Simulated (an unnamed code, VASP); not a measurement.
# SnTe (puckered SnTe bilayer, AB): VASP beside the unnamed code, part 2 of 2

Aim: how closely do two programs agree when they are given the same cell, functional and k mesh? Of the first pair: The structure shown is the start of the unnamed-code relaxation below; VASP solves that cell, so the two are compared at the walk's first step.

VASP 6.6.1 and the unnamed code.

So far: Starting point; the unnamed code: relaxation, PBE with D3(BJ); VASP: single point, PBE with D3(BJ), start cell, pair 1.

## (4) Side by side

Known differences besides the potentials themselves: the unnamed code cuts the interaction across the vacuum, VASP repeats the sheet with a dipole correction (LDIPOL); the data sets hold 120 valence electrons in the unnamed code (on its default PAW (the set named soft_2) files) and 80 in VASP; the cutoff is 420 eV in the unnamed code and 400 eV in VASP. Total energies have different zeros and are not compared.

Forces (eV/Å; atoms numbered as in POSCAR):

| atom | unnamed code x, y, z | VASP x, y, z |
| --- | --- | --- |
| Sn1 | -0.978, 0.000, -0.164 | -0.990, 0.000, -0.177 |
| Sn2 | -0.885, 0.000, 0.264 | -0.895, 0.000, 0.277 |
| Sn3 | -0.885, 0.000, -0.264 | -0.895, 0.000, -0.277 |
| Sn4 | -0.978, 0.000, 0.164 | -0.990, 0.000, 0.177 |
| Te5 | 0.953, 0.000, -0.102 | 0.964, 0.000, -0.110 |
| Te6 | 0.910, 0.000, -0.019 | 0.921, 0.000, -0.009 |
| Te7 | 0.910, 0.000, 0.019 | 0.921, 0.000, 0.009 |
| Te8 | 0.953, 0.000, 0.102 | 0.964, 0.000, 0.110 |

The forces differ by 9.1 meV/Å r.m.s., which is 1.6 % of the r.m.s. force of 0.554 eV/Å (both taken over all components). Where the cell holds vacuum, a pressure given here is an average over it and none of the material.

## (5) the unnamed code: relaxation, PBE with D3(BJ)

This run makes the geometry at which the two programs are then compared.

The structure compared here is the end of the unnamed-code relaxation.

This is the run of step 2 again, met here at its other cell.

## (6) VASP: single point, PBE with D3(BJ), relaxed cell, pair 2

The same cell, functional, mesh and smearing now go to VASP, with its own data sets.

INCAR reads:

```
SYSTEM = SnTe
PREC = Accurate
ENCUT = 400
EDIFF = 1E-06
NELM = 120
ISMEAR = -1
SIGMA = 0.05
LREAL = .FALSE.
ALGO = Normal
GGA = PE
IVDW = 12
NBANDS = 49
LORBIT = 11
LWAVE = .FALSE.
LCHARG = .FALSE.
ISIF = 2
LDIPOL = .TRUE.
IDIPOL = 3
DIPOL = 0.5 0.5 0.5
LVHAR = .TRUE.
LASPH = .TRUE.
GGA_COMPAT = .FALSE.
EFERMI = MIDGAP
NELMDL = -8
KPAR = 2
```

POSCAR reads:

```
SnTe
1.0
    4.7394522874      0.0000000000      0.0000000000
    0.0000000000      4.5115505004      0.0000000000
    0.0000000000      0.0000000000     48.9616000003
Sn Te
4 4
Direct
    0.0311575435      0.0000000000      0.4074321701
    0.5306444240      0.5000000000      0.4660070911
    0.0306444240      0.5000000000      0.5339929089
    0.5311575435      0.0000000000      0.5925678299
    0.4694563091      0.5000000000      0.4060956141
    0.9687417233      0.0000000000      0.4669005645
    0.4687417233      0.0000000000      0.5330994355
    0.9694563091      0.5000000000      0.5939043859
```

KPOINTS reads:

```
Automatic mesh
0
Gamma
8 8 1
0 0 0
```

The projector-augmented-wave data sets are Sn_d and Te (PBE family, release 64).

On the command line:

```sh
mpirun -np 2 vasp_std
```

Numbers of over 12 decimals in the logs are rounded to 6 here.

Log:

```text
[... set-up lines as in an earlier step ...]
 entering main loop
       N       E                     dE             d eps       ncg     rms          rms(c)
DAV:   1     0.541011119494E+03    0.54101E+03   -0.29672E+04  3106   0.106E+03
DAV:   2     0.284909323293E+02   -0.51252E+03   -0.50198E+03  3041   0.266E+02
DAV:   3    -0.273509920940E+02   -0.55842E+02   -0.55069E+02  2928   0.107E+02
DAV:   4    -0.300670481003E+02   -0.27161E+01   -0.27022E+01  3158   0.263E+01
[...]
DAV:  43    -0.298202301103E+02   -0.19806E-05   -0.95937E-08  1640   0.230E-03    0.424E-03
DAV:  44    -0.298202315781E+02   -0.14678E-05   -0.75288E-08  1497   0.122E-03    0.971E-04
DAV:  45    -0.298202324107E+02   -0.83262E-06   -0.11367E-08  1446   0.805E-04
   1 F= -.32415314E+02 E0= -.32415302E+02  d E =-.237771E-04
```

From OUTCAR (step 6):

```text
 Edisp (eV)   -2.59508

  Total      -0.05663    -0.03638     0.04305     0.00000     0.00000     0.00000
  in kB      -0.08667    -0.05568     0.06588     0.00000     0.00000     0.00000
  external pressure =       -0.03 kB  Pullay stress =        0.00 kB

 POSITION                                       TOTAL-FORCE (eV/Angst)
 -----------------------------------------------------------------------------------
      0.14767      0.00000     19.94853        -0.006134      0.000000     -0.005776
      2.51496      2.25578     22.81645        -0.008321      0.000000      0.013131
      0.14524      2.25578     26.14515        -0.008321      0.000000     -0.013131
      2.51740      0.00000     29.01307        -0.006134      0.000000      0.005776
      2.22497      2.25578     19.88309         0.005792      0.000000     -0.013164
      4.59131      0.00000     22.86020         0.008663      0.000000      0.007479
      2.22158      0.00000     26.10140         0.008663      0.000000     -0.007479
      4.59469      2.25578     29.07851         0.005792      0.000000      0.013164
 -----------------------------------------------------------------------------------
    total drift:                               -0.001037      0.000000     -0.000002

  FREE ENERGIE OF THE ION-ELECTRON SYSTEM (eV)
  ---------------------------------------------------
  free  energy   TOTEN  =       -32.4153140783 eV

  energy  without entropy=      -32.4152903012  energy(sigma->0) =      -32.41530219

[... 1 part as in an earlier step ...]

[... 2 further parts left out ...]
[key lines of the parts left out:]
E-fermi :  -1.3486
```

## (7) Differences

What differs besides the data sets and the points named for the pairs above, as far as they apply: the data sets hold 120 valence electrons in the unnamed code (on its default PAW (the set named soft_2) files) and 80 in VASP. Total energies have different zeros and are not compared.

Both answers:

| quantity | unnamed code | VASP | difference |
| --- | --- | --- | --- |
| gap on the k mesh (eV) | 0.841 | 0.838 | +0.003 |

The largest component of a force difference here is 11 meV/Å. A gap on the mesh is an upper bound, since the band edges may lie between its points. Where the cell holds vacuum, a pressure given here is an average over it and none of the material.

## (8) Summary of results

| Item | Value |
| --- | --- |
| r.m.s. force difference (single point, PBE with D3(BJ), start cell, pair 1) | 1.6 % of the r.m.s. force |
| difference in gap on the k mesh (single point, PBE with D3(BJ), relaxed cell, pair 2) | 0.0034 eV |
| r.m.s. force difference (single point, PBE with D3(BJ), relaxed cell, pair 2) | 7.2 meV/Å |

What this shows: The r.m.s. force difference is 7.2 meV/Å (single point, PBE with D3(BJ), relaxed cell, pair 2), within the 12 meV/Å picked in this series as the mark of a large difference. The data sets hold unlike numbers of valence electrons (120 in the unnamed code and 80 in VASP), so part of the differences may come from the potentials. Such differences can come from data sets, numerical settings and the points named under the comparisons, not from the functional's error against experiment.

[Lines on the potential files, build, host, timing and source positions are cut from VASP's logs without a mark.]

[Logs are printed without paths, hosts, clocks, repeated set-up lines and the standing remarks that a program may print on its own settings, such as how far it seeks lower states.]

[Hosts, paths, dates, database ids (printed as entryN), source tags and the programs' standing remarks are cut or masked in the printed files.]

[VASP runs that did not converge can be left out without a line of their own.]
